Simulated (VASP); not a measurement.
OSZICAR of a VASP run on CaF2 (space group Fm-3m):

### OSZICAR
```
       N       E                     dE             d eps       ncg     rms          rms(c)
DAV:   1     0.191748729788E+03    0.19175E+03   -0.12164E+04  1800   0.126E+03
DAV:   2    -0.113670485005E+02   -0.20312E+03   -0.19937E+03  2272   0.361E+02
DAV:   3    -0.182957096982E+02   -0.69287E+01   -0.69243E+01  2056   0.757E+01
DAV:   4    -0.185446076603E+02   -0.24890E+00   -0.24884E+00  3016   0.108E+01
DAV:   5    -0.185466267994E+02   -0.20191E-02   -0.20191E-02  1984   0.110E+00    0.770E+00
DAV:   6    -0.173040962243E+02    0.12425E+01   -0.62402E+00  1880   0.178E+01    0.310E+00
DAV:   7    -0.173024389678E+02    0.16573E-02   -0.17057E-01  2424   0.360E+00    0.167E+00
DAV:   8    -0.173165023180E+02   -0.14063E-01   -0.31451E-02  2232   0.215E+00    0.179E-01
DAV:   9    -0.173203935081E+02   -0.38912E-02   -0.66062E-03  2312   0.654E-01    0.128E-01
DAV:  10    -0.173213035610E+02   -0.91005E-03   -0.12778E-03  2248   0.258E-01    0.377E-02
DAV:  11    -0.173213135811E+02   -0.10020E-04   -0.12247E-04  2360   0.111E-01    0.129E-02
DAV:  12    -0.173213191567E+02   -0.55756E-05   -0.15941E-05  2384   0.384E-02    0.222E-03
DAV:  13    -0.173213195698E+02   -0.41312E-06   -0.23275E-06  2016   0.128E-02
   1 F= -.17321320E+02 E0= -.17321320E+02  d E =-.150507E-98
```

Q: Which electronic solver shows in the log?

A: It is blocked Davidson (ALGO = Normal, or the opening steps of other solvers). The INCAR had ALGO = Normal.

Q: Can the final energy be trusted as converged?

A: Only as far as self-consistency goes: the last energy change is below EDIFF, well before the step limit. The log doesn't show whether the cutoff (400 eV) and k-mesh are converged. The run had EDIFF = 1E-6, NELM = 100 (PBE GGA, plane waves, VASP's PBE PAW potentials (set 64)).

The structure comes from a computed database's CaF2 entry, with the cell scaled; how it stands against other phases isn't given here. The cell was not relaxed at this level.
